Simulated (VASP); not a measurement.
Method: PBEsol GGA, VASP's PBE PAW potentials (set 64) (plane waves; VASP).

A VASP calculation is set up with these files.

### KPOINTS
```
k-points along high-symmetry lines
15
Line-mode
Reciprocal
  0.000000   0.000000   0.000000 ! GAMMA
 -0.500000  -0.500000   0.000000 ! X

 -0.500000  -0.500000   0.000000 ! X
 -0.375000  -0.375000   0.250000 ! U

 -0.375000   0.000000   0.375000 ! K
  0.000000   0.000000   0.000000 ! GAMMA

  0.000000   0.000000   0.000000 ! GAMMA
 -0.000000  -0.000000   0.500000 ! L

 -0.000000  -0.000000   0.500000 ! L
 -0.500000  -0.250000   0.250000 ! W

 -0.500000  -0.250000   0.250000 ! W
 -0.500000  -0.500000   0.000000 ! X
```

File POSCAR:
```
PdTe
1
    0.0000000000     2.9708779560     2.9708779560
    2.9708779560     0.0000000000     2.9708779560
    2.9708779560     2.9708779560     0.0000000000
Pd Te
1 1
Direct
  0.0000000000   0.0000000000   0.0000000000
  0.2500000000   0.2500000000   0.2500000000
```

INCAR:
```
# general
SYSTEM  = PdTe
PREC    = Accurate
ENCUT   = 400
LREAL   = .False.
LASPH   = .True.
ICHARG  = 11

# electronic loop
EDIFF   = 1E-7
NELM    = 100
ALGO    = Normal
LMAXMIX = 4

# smearing
ISMEAR  = 0
SIGMA   = 0.05

# functional
GGA     = PS

# output
LWAVE   = .False.
LCHARG  = .False.
LORBIT  = 11
```

POTCAR, in this order: Pd Te (PBE.64 set). Program: vasp_std. Read from the step before: CHGCAR.

The run wrote:

File OSZICAR:
```
       N       E                     dE             d eps       ncg     rms          rms(c)
DAV:   1     0.646914818355E+02    0.64691E+02   -0.57839E+03  2176   0.898E+02
DAV:   2    -0.786483521819E+01   -0.72556E+02   -0.67166E+02  2464   0.196E+02
DAV:   3    -0.994215950955E+01   -0.20773E+01   -0.20664E+01  2592   0.354E+01
DAV:   4    -0.997302926198E+01   -0.30870E-01   -0.30866E-01  3160   0.444E+00
DAV:   5    -0.997322071539E+01   -0.19145E-03   -0.19145E-03  2696   0.285E-01
DAV:   6    -0.997322875221E+01   -0.80368E-05   -0.80367E-05  3296   0.406E-02
DAV:   7    -0.997322883750E+01   -0.85289E-07   -0.84680E-07  2216   0.306E-03
   1 F= -.99732288E+01 E0= -.99724249E+01  d E =-.160791E-02
```

**OUTCAR**
```
 val. band max:        6.3483222710   @ k =   0.0000   0.0000   0.1786

 cond. band min:       6.3613722040   @ k =  -0.2946   0.0000   0.2946



 k-point     1 :       0.0000    0.0000    0.0000
  band No.  band energies     occupation
      1      -6.3756      2.00000
      2       1.4269      2.00000
      3       1.4269      2.00000
      4       1.4269      2.00000
      5       3.1788      2.00000
      6       3.1788      2.00000
      7       8.3486      0.00000
      8       8.3486      0.00000
      9       8.3486      0.00000
     10       8.9154      0.00000
     11      12.1197      0.00000
     12      12.1197      0.00000

 k-point     2 :      -0.0357   -0.0357    0.0000
  band No.  band energies     occupation
      1      -6.3639      2.00000
      2       1.4146      2.00000
      3       1.4333      2.00000
      4       1.4333      2.00000
      5       3.1727      2.00000
      6       3.1811      2.00000
      7       8.1485      0.00000
      8       8.2792      0.00000
      9       8.2792      0.00000
     10       9.1370      0.00000
     11      12.0377      0.00000
     12      12.1932      0.00000

 k-point     3 :      -0.0714   -0.0714    0.0000
  band No.  band energies     occupation
      1      -6.3291      2.00000
      2       1.3788      2.00000
      3       1.4526      2.00000
      4       1.4526      2.00000
      5       3.1546      2.00000
      6       3.1877      2.00000
      7       7.8162      0.00000
      8       8.0865      0.00000
      9       8.0865      0.00000
     10       9.5271      0.00000
     11      11.8255      0.00000
     12      12.3990      0.00000

 k-point     4 :      -0.1071   -0.1071    0.0000
  band No.  band energies     occupation
      1      -6.2722      2.00000
      2       1.3223      2.00000
      3       1.4849      2.00000
      4       1.4849      2.00000
      5       3.1265      2.00000
      6       3.1983      2.00000
      7       7.4736      0.00000
...
```

The result is a metal: bands cross the Fermi level, so the "val. band max" and "cond. band min" in the output don't bound a real gap. The density is held fixed in this step, so its total energy and stress have no physical meaning. Unless said otherwise, spin-orbit coupling is left out, though it shifts the bands of the heavy elements here.

The structure was generated: PdTe was put into the zinc blende type (F-43m), which need not be its known phase. It was relaxed first, which changed the volume by -20 %.
